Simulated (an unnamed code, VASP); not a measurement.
# PdS2: VASP beside the unnamed code, part 2 of 2

Aim: how closely do two programs agree when they are given the same cell, functional and k mesh? The cell is taken from a series of runs on this material, whose earlier steps may have relaxed, scaled, displaced or heated it; both programs get it as it stands.

VASP 6.6.1 and the unnamed code.

So far: Set-up; VASP: zone-centre phonons, PBE, pair 1.

### Step 3. The unnamed code: zone-centre phonons, PBE, pair 1

Level of this step: the unnamed code beside VASP: Kohn-Sham DFT, plane waves, PBE (unnamed code).

The unnamed code runs on its PAW soft_1 files.

The same cell, functional, mesh and smearing now go to the unnamed code, which takes its cutoff from its data sets.

input.yaml reads:

```yaml
crystal:
  lattice:
    - [3.9077347186, 0.0, 0.0]
    - [-1.9538673593, 3.2826716114, 0.0]
    - [0.0, 0.0, 30.0]
  atoms:
    - { symbol: Pd, position: [0.3152052376, 0.6304104751, 0.3333333333] }
    - { symbol: S, position: [0.6757307146, 0.3514614291, 0.3683864521] }
    - { symbol: S, position: [0.6757307146, 0.3514614291, 0.2982802145] }
  periodic: [true, true, false]
kpoints:
  mp_grid: { grid: [12, 12, 1] }
hamiltonian:
  xc: pbe
  pseudopotentials: { kind: paw, paw: { folder: soft_1 } }
scf:
  occupations: { method: methfessel_paxton, width: 0.2 }
output:
  eigenvalues: true
phonons:
  method: dfpt
```

The run is started by

```bash
dft run input.yaml --threads 4 --pin off --max-ram 16384MiB --backend cpu --events-out ev --progress --plain --runs-dir out
```

Numbers of over 12 decimals in the logs are rounded to 6 here.

What it wrote:

```text
zone centre: on kpoints.mp_grid the ground state, and the responses unless they are solved on pairs of k-points, stand on 43 of the mesh's 144 k-points, reduced under 2 symmetry operations, with k and −k counted as one. Each operation leaves every solved displacement unchanged or reverses it
Engine: dft, aarch64-unknown-linux-gnu
Pseudopotentials: kind: paw
Pseudopotential: Pd, paw, valence charge 18, recommended cutoff 420 eV (normal), soft_1/Pd.paw
Pseudopotential: S, paw, valence charge 6, recommended cutoff 420 eV (normal), soft_1/S.paw
Functional definition: PBE
  parameter kappa = 0.804
  parameter beta = 0.066725
  exchange = pbe_x(kappa = kappa, mu = beta*pi^2/3)
  correlation = pbe_c(beta = beta)
Crystal: 3 atoms, lattice volume = 384.834 Å³
Basis set: ecut = 420 eV, 7573 PW (Γ), exchange–correlation on 54×54×432 points (8 copies of the dense FFT grid, shifted against one another)
Bands: 19, of which v1, the nominal top of the filled ones, is band 15 counted from 1 (14 counted from 0)
Symmetry: 4 space group operations
k-points: 43 of 144 (irreducible under 2 space group operations, time reversal used)
Non-local potential: Pd, projectors of the file, l = 0: 2, l = 1: 2, l = 2: 2, l = 3: 1
Non-local potential: S, projectors of the file, l = 0: 2, l = 1: 2, l = 2: 1
PAW form: soft (Blöchl's): semilocal exchange-correlation on the pseudo side does not see the compensation charge
PAW one-centre angular grid: Pd, 590 points (default); XC on 64 Gauss nodes
PAW one-centre angular grid: S, 110 points (default); XC on 64 Gauss nodes
Initial density: superposition of atomic densities (neutral atoms: chi_scale 0, normalization atom)
Initial wavefunctions: pseudopotential atomic-orbital guess
Functional: x = pbe(κ = 0.804, μ = 0.219515), c = pbe(β = 0.066725)
SCF iter   1: F=—  HF=-8779.732788 eV  |F-HF|=—  |Δ(HF+E_count)|=         —  Δρ=6.10e-2  dr2=2.26e1  ethr=3.10e-3  ⟨swp⟩=14.1  Hψ=7830  notcnv=0
preconditioner: auto → LDOS  [metal: Δε(μ)=0.037 eV  Ē_g=8.352 eV  σ=0.200 eV  W_gap=0.15  n_scr=16 (ndim 8)  ℏωp=8.9 eV  f_vac=0.801  D(μ)=1.85/eV (n_scr^D=8)  β→1.0]
SCF iter   2: F=—  HF=-8777.844331 eV  |F-HF|=—  |Δ(HF+E_count)|=    1.89e0  S|Δr|=    0.00e0  Δρ=3.70e-2  dr2=3.37e0  ethr=3.10e-3  ⟨swp⟩=4.8  Hψ=2683  notcnv=0
SCF iter   3: F=—  HF=-8776.858464 eV  |F-HF|=—  |Δ(HF+E_count)|=   9.86e-1  S|Δr|=    0.00e0  Δρ=5.26e-3  dr2=9.44e-2  ethr=3.10e-3  ⟨swp⟩=3.6  Hψ=2392  notcnv=0
SCF iter   4: F=—  HF=-8776.827165 eV  |F-HF|=—  |Δ(HF+E_count)|=   3.13e-2  S|Δr|=    0.00e0  Δρ=1.31e-3  dr2=8.63e-3  ethr=3.15e-4  ⟨swp⟩=3.2  Hψ=2349  notcnv=0
SCF iter   5: F=—  HF=-8776.825284 eV  |F-HF|=—  |Δ(HF+E_count)|=   1.88e-3  S|Δr|=    0.00e0  Δρ=2.58e-4  dr2=4.50e-4  ethr=2.88e-5  ⟨swp⟩=3.3  Hψ=1777  notcnv=0
SCF iter   6: F=—  HF=-8776.825416 eV  |F-HF|=—  |Δ(HF+E_count)|=   1.32e-4  S|Δr|=    0.00e0  Δρ=8.66e-5  dr2=2.24e-5  ethr=1.50e-6  ⟨swp⟩=2.9  Hψ=1695  notcnv=0
SCF iter   7: F=—  HF=-8776.825464 eV  |F-HF|=—  |Δ(HF+E_count)|=   4.80e-5  S|Δr|=    0.00e0  Δρ=2.21e-5  dr2=1.19e-6  ethr=7.46e-8  ⟨swp⟩=3.2  Hψ=1729  notcnv=0
SCF iter   8: F=—  HF=-8776.825553 eV  |F-HF|=—  |Δ(HF+E_count)|=   8.90e-5  S|Δr|=    0.00e0  Δρ=4.09e-6  dr2=4.83e-8  ethr=3.97e-9  ⟨swp⟩=3.4  Hψ=1842  notcnv=0
SCF iter   9: F=—  HF=-8776.825554 eV  |F-HF|=—  |Δ(HF+E_count)|=   4.31e-7  S|Δr|=    0.00e0  Δρ=1.03e-6  dr2=3.16e-9  ethr=1.61e-10  ⟨swp⟩=3.3  Hψ=1880  notcnv=0
SCF iter  10: F=—  HF=-8776.825554 eV  |F-HF|=—  |Δ(HF+E_count)|=   1.75e-8  S|Δr|=    0.00e0  Δρ=2.80e-7  dr2=2.14e-10  ethr=1.05e-11  ⟨swp⟩=3.3  Hψ=1915  notcnv=0
SCF iter  11: F=-8776.825554 eV  HF=-8776.825554 eV  |F-HF|=1.03e-9  |Δ(HF+E_count)|=   1.93e-9  S|Δr|=    0.00e0  Δρ=5.40e-8  dr2=8.64e-12  ethr=1.00e-12  ⟨swp⟩=16.2  Hψ=8263  notcnv=0
SCF 1 converged in 11 iterations: F = -8776.825554 eV  dr2 = 8.64e-12
  greatest PAW one-centre occupation: 1.000 electrons in one spin orbital (limit 2), on the Pd atom at site 0 (counted from 0), in its partial waves of l = 0
DFPT response loops at Γ: preconditioner auto → none (partly filled bands, converged f_vac=0.809); β = 0.50; Broyden in place of MSR1
SCF converged after 11 iterations
Stability not checked: this state was not tested for a lower state beside it, because cold or Methfessel-Paxton smearing, or corrected tetrahedra, fill the levels in a way that the test cannot read (fill_not_monotonic; see scf.lower_state_search)
Free energy (F): -8776.825554 eV
Harris-Foulkes:  -8776.825554 eV  (|F-HF|=1.03e-9)
Internal energy: -8776.825895 eV  (E = F + TS)
E sigma→0 (E₀):  -8776.825639 eV
Entropy (-TS):   0.000341 eV (0.114 meV/atom)
Fermi energy:    -4.124323 eV
--- Per-component energies (eV) ---
  E_band       = -722.418233
  E_kinetic    = 658.321328
  E_local      = -44613.725233  (includes V_loc(G=0)·N_el)
  E_nonlocal   = 441.225346
  E_hartree    = 21788.194682
  E_xc         = -314.398407
  E_vxc        = -338.023450  (∫ρ·V_xc dr)
  E_paw        = -5028.439722  (= ΣΔE_a)
  E_vpaw       = -446.605656  (= ΣTr[D̂ρ^β])
  E_aug_tail   = 0.000232  (compensation charges beyond the density's cutoff)
  E_ewald      = 18291.995878
  E_smearing   = 0.000341  (= −TS)
  E_closure    = -0.000000  (closes the sum)
  Σ components = -8776.825554   (vs F -8776.825554, Δ=0.00e0)
--- Band table (eV; the first three rows and the last of 43) ---
  k-point 0: bands = [... 11 lower, -6.1494, -4.5373, -4.4883, -3.9966, -3.5597, -3.2018, -2.3157, -0.3511]
  k-point 1: bands = [... 11 lower, -6.1797, -4.6715, -4.5935, -4.2822, -3.5173, -3.1404, -1.9510, -0.2673]
  k-point 2: bands = [... 11 lower, -6.2826, -4.9763, -4.8703, -4.8325, -3.4057, -2.9629, -1.2231, -0.0235]
  k-point 42: bands = [... 11 lower, -7.5094, -7.1633, -5.9275, -5.8833, -3.8080, -1.8642, 1.3902, 1.5287]
--- Phonons (Γ-DFPT): 6 representative perturbations + reference, on 43 of 144 k-points (Σ response iterations 29) ---
  k mesh reduced under 2 symmetry operations, with k and −k counted as one. Each operation leaves every solved displacement unchanged or reverses it
  ASR residual: 2.677e-5 → 0.000e0 eV/Å²; symmetrization residual: 7.318e-6 eV/Å²
  ASR residual per site (eV/Å²): 2.68e-5 9.37e-6 9.37e-6
  Γ frequencies (cm⁻¹): 0.00 0.00 0.00 113.15 130.86 200.38 210.95 217.71 455.89
  non-analytic LO–TO correction: not included (Born effective charges unavailable; polar crystals: no LO–TO splitting at Γ)
```

It took 87 s on 4 threads of Arm Neoverse V1, shared host; peak memory 1.4 GiB.

### Step 4. Side by side

Known differences besides the potentials themselves: the unnamed code cuts the interaction across the vacuum, VASP repeats the sheet without a dipole correction; the data sets hold 30 valence electrons in the unnamed code (on its PAW soft_1 files) and 22 in VASP; the cutoff is 420 eV in the unnamed code and 500 eV in VASP. Total energies have different zeros and are not compared.

Compared:

```csv
quantity,unnamed code,VASP,difference
optical mode 1 (cm⁻¹),113.2,114.9,-1.49 %
optical mode 2 (cm⁻¹),130.9,130.1,+0.56 %
optical mode 3 (cm⁻¹),200.4,201.6,-0.61 %
optical mode 4 (cm⁻¹),210.9,213.3,-1.09 %
optical mode 5 (cm⁻¹),217.7,217.0,+0.34 %
optical mode 6 (cm⁻¹),455.9,447.7,+1.84 %
```

Modes are paired by rising frequency, not by their patterns, so a pair may set unlike modes beside each other; they are those without the splitting of longitudinal modes. Where the cell holds vacuum, a pressure given here is an average over it and none of the material.

### Step 5. VASP: zone-centre phonons, PBE, pair 2

Second derivatives magnify differences that forces hide, and they need a tight electronic threshold.

INCAR reads:

```
SYSTEM = PdS2
PREC = Accurate
ENCUT = 500
EDIFF = 1E-08
NELM = 120
ISMEAR = 1
SIGMA = 0.2
LREAL = .FALSE.
ALGO = Normal
GGA = PE
NBANDS = 17
LASPH = .TRUE.
LORBIT = 11
LWAVE = .FALSE.
LCHARG = .FALSE.
ISIF = 2
IBRION = 8
GGA_COMPAT = .FALSE.
NELMDL = -8
KPAR = 2
```

POSCAR reads:

```
PdS2
1.0
    3.8295800242      0.0000000000      0.0000000000
   -1.9147900121      3.3841975376      0.0000000000
    0.0000000000      0.0000000000     30.0000000000
Pd S
1 2
Direct
    0.3425445561      0.6850891121      0.3333333333
    0.6620610553      0.3241221105      0.3682370903
    0.6620610553      0.3241221105      0.2984295763
```

KPOINTS reads:

```
Automatic mesh
0
Gamma
12 12 1
0 0 0
```

Potentials, in the order of the species: Pd and S (PBE family, release 64).

The run is started by

```bash
mpirun -np 2 vasp_std
```

What it wrote:

```text
[... set-up lines as in an earlier step ...]
 entering main loop
       N       E                     dE             d eps       ncg     rms          rms(c)
DAV:   1     0.174761737884E+03    0.17476E+03   -0.64863E+03  1462   0.856E+02
DAV:   2     0.779958008319E+01   -0.16696E+03   -0.15771E+03  2365   0.165E+02
DAV:   3    -0.131013652717E+02   -0.20901E+02   -0.20716E+02  1881   0.728E+01
DAV:   4    -0.135391916320E+02   -0.43783E+00   -0.43641E+00  1914   0.127E+01
[...]
DAV:  29    -0.132751809235E+02   -0.55055E-07    0.13482E-10  1525   0.618E-05    0.478E-05
DAV:  30    -0.132751809583E+02   -0.34821E-07    0.51880E-11  1645   0.914E-05    0.657E-06
DAV:  31    -0.132751809613E+02   -0.30045E-08    0.27914E-10  1527   0.287E-05
   1 F= -.13275181E+02 E0= -.13276027E+02  d E =0.253755E-02
 Linear response reoptimize wavefunctions to high precision
DAV:   1    -0.132751809625E+02   -0.12410E-08    0.30293E-10  1504   0.104E-05
DAV:   2    -0.132751809625E+02   -0.20918E-10    0.30988E-10  1644   0.342E-06
 Linear response DOF=           6
 Linear response progress:
[...]
RMM:  12    -0.100837121225E+00   -0.20404E-07   -0.57711E-08  2795   0.406E-05    0.894E-06
RMM:  13    -0.100837131866E+00   -0.10641E-07   -0.11098E-08  2804   0.478E-05    0.426E-06
RMM:  14    -0.100837128333E+00    0.35331E-08   -0.66455E-09  2869   0.284E-05    0.257E-06
 first order change of Fermi-energy  -0.51530E-01
 force on displaced ion       2 direction 2 :   0.000  -3.271  -0.698
 Linear response progress:
  Degree of freedom:   6/  6
       N       E                     dE             d eps       ncg     rms          rms(c)
RMM:   1    -0.135806260853E+00   -0.13581E+00   -0.84592E-04  3476   0.192E+00
RMM:   2    -0.133337029180E+00    0.24692E-02   -0.32373E-03  2462   0.345E-01    0.466E-01
RMM:   3    -0.133451818636E+00   -0.11479E-03   -0.59176E-04  2591   0.139E-01    0.266E-01
RMM:   4    -0.133694076433E+00   -0.24226E-03   -0.63965E-04  2610   0.135E-01    0.961E-02
[...]
RMM:  15    -0.133561596714E+00   -0.71864E-07    0.42862E-08  2885   0.118E-04    0.105E-05
RMM:  16    -0.133561633538E+00   -0.36824E-07    0.39184E-08  2882   0.673E-05    0.476E-06
RMM:  17    -0.133561630918E+00    0.26197E-08    0.16353E-08  2883   0.425E-05    0.344E-06
 first order change of Fermi-energy  -0.10259E+01
 force on displaced ion       2 direction 3 :   0.000  -0.716 -13.038
 Linear response finished
```

Hardware: 2 MPI ranks of Intel Xeon Platinum 8488C (Sapphire Rapids), shared host.

Parts of OUTCAR (step 5):

```text
  Total        0.4733632      0.7695876     -0.2792466      0.0000000      0.0000000      0.0000000
  in kB        1.9506393      3.1713234     -1.1507220      0.0000000      0.0000000      0.0000000
  external PRESSURE =       1.3237469 kB  Pullay stress =       0.0000000 kB

 POSITION                                       TOTAL-FORCE (eV/Angst)
 -----------------------------------------------------------------------------------
      0.00000      2.31848     10.00000         0.000000      0.003973      0.000000
      1.91479      1.09689     11.04711        -0.000000     -0.001987     -0.122599
      1.91479      1.09689      8.95289        -0.000000     -0.001987      0.122599
 -----------------------------------------------------------------------------------
    total drift:                               -0.000001      0.000743     -0.000026

[... 1 part as in an earlier step ...]

[... 1 further part left out ...]
```

### Step 6. The unnamed code: zone-centre phonons, PBE, pair 2

The same cell, functional, mesh and smearing now go to the unnamed code, which takes its cutoff from its data sets.

The cell is taken from a series of runs on this material, whose earlier steps may have relaxed, scaled, displaced or heated it; both programs get it as it stands.

input.yaml, the sections that differ from step 3:

```yaml
crystal:
  lattice:
    - [3.8295800242, 0.0, 0.0]
    - [-1.9147900121, 3.3841975376, 0.0]
    - [0.0, 0.0, 30.0]
  atoms:
    - { symbol: Pd, position: [0.3425445561, 0.6850891121, 0.3333333333] }
    - { symbol: S, position: [0.6620610553, 0.3241221105, 0.3682370903] }
    - { symbol: S, position: [0.6620610553, 0.3241221105, 0.2984295763] }
  periodic: [true, true, false]
# kpoints, hamiltonian, scf, output, phonons: as in step 3
```

The run is started by

```bash
dft run input.yaml --threads 4 --pin off --max-ram 16384MiB --backend cpu --events-out ev --progress --plain --runs-dir out
```

What it wrote:

```text
[...]
Crystal: 3 atoms, lattice volume = 388.802 Å³
Basis set: ecut = 420 eV, 7657 PW (Γ), exchange–correlation on 54×54×432 points (8 copies of the dense FFT grid, shifted against one another)
Bands: 19, of which v1, the nominal top of the filled ones, is band 15 counted from 1 (14 counted from 0)
Symmetry: 4 space group operations
k-points: 43 of 144 (irreducible under 2 space group operations, time reversal used)
[...]
k-point 2: bands = [... 11 lower, -6.3495, -5.2301, -4.5898, -4.4922, -4.0807, -2.8659, -1.4354, -0.0435]
  k-point 42: bands = [... 11 lower, -7.0595, -6.8199, -6.1512, -5.9761, -3.3630, -2.0174, 1.2787, 1.5511]
[...]
ASR residual: 2.237e-5 → 0.000e0 eV/Å²; symmetrization residual: 2.444e-6 eV/Å²
  ASR residual per site (eV/Å²): 2.24e-5 1.10e-5 1.10e-5
  Γ frequencies (cm⁻¹): -134.47 0.00 0.00 0.00 114.44 156.94 180.02 197.96 466.95
[...]
[key lines of the parts left out:]
SCF converged after 12 iterations
Free energy (F): -8776.822875 eV
Fermi energy:    -4.095454 eV
```

Run time: 76 s. Hardware: 4 threads of Arm Neoverse V1, shared host; peak memory 1.4 GiB.

### Step 7. Side by side

What differs besides the data sets and the points named for the pairs above, as far as they apply: the data sets hold 30 valence electrons in the unnamed code (on its PAW soft_1 files) and 22 in VASP. Total energies have different zeros and are not compared.

The two programs side by side:

```csv
quantity,unnamed code,VASP,difference
"optical mode 1 (imaginary, printed as negative) (cm⁻¹)",-134.5,-135.3,+0.8
optical mode 2 (cm⁻¹),114.4,114.6,-0.11 %
optical mode 3 (cm⁻¹),156.9,159.6,-1.65 %
optical mode 4 (cm⁻¹),180.0,179.0,+0.58 %
optical mode 5 (cm⁻¹),198.0,199.9,-0.96 %
optical mode 6 (cm⁻¹),466.9,458.6,+1.83 %
```

Modes are paired by rising frequency, not by their patterns, so a pair may set unlike modes beside each other; they are those without the splitting of longitudinal modes. Where the cell holds vacuum, a pressure given here is an average over it and none of the material.

### Step 8. What came out

| Property | Result |
| --- | --- |
| r.m.s. difference of the optical zone-centre modes, each program's sorted by frequency (zone-centre phonons, PBE, pair 1) | 3.6 cm⁻¹ |
| difference in optical mode 6 (zone-centre phonons, PBE, pair 1) | +1.8 % |
| r.m.s. difference of the optical zone-centre modes, each program's sorted by frequency (zone-centre phonons, PBE, pair 2) | 3.7 cm⁻¹ |
| difference in optical mode 6 (zone-centre phonons, PBE, pair 2) | +1.8 % |

The r.m.s. difference of the optical zone-centre modes, each program's sorted by frequency is 3.6 cm⁻¹ (zone-centre phonons, PBE, pair 1). The data sets hold unlike numbers of valence electrons (30 in the unnamed code and 22 in VASP), so part of the differences may come from the potentials. Among the rows given in per cent, the largest difference of the zone-centre phonons, PBE, pair 1 pair is in optical mode 6, +1.8 %. Among the rows given in per cent, the largest difference of the zone-centre phonons, PBE, pair 2 pair is in optical mode 6, +1.8 %. Such differences can come from data sets, numerical settings and the points named under the comparisons, not from the functional's error against experiment.

[Lines on the potential files, build, host, timing and source positions are cut from VASP's logs without a mark.]

[Logs are printed without paths, hosts, clocks, repeated set-up lines and the standing remarks that a program may print on its own settings, such as how far it seeks lower states.]

[Hosts, paths, dates, database ids (printed as entryN), source tags and the programs' standing remarks are cut or masked in the printed files.]

[VASP runs that did not converge can be left out without a line of their own.]
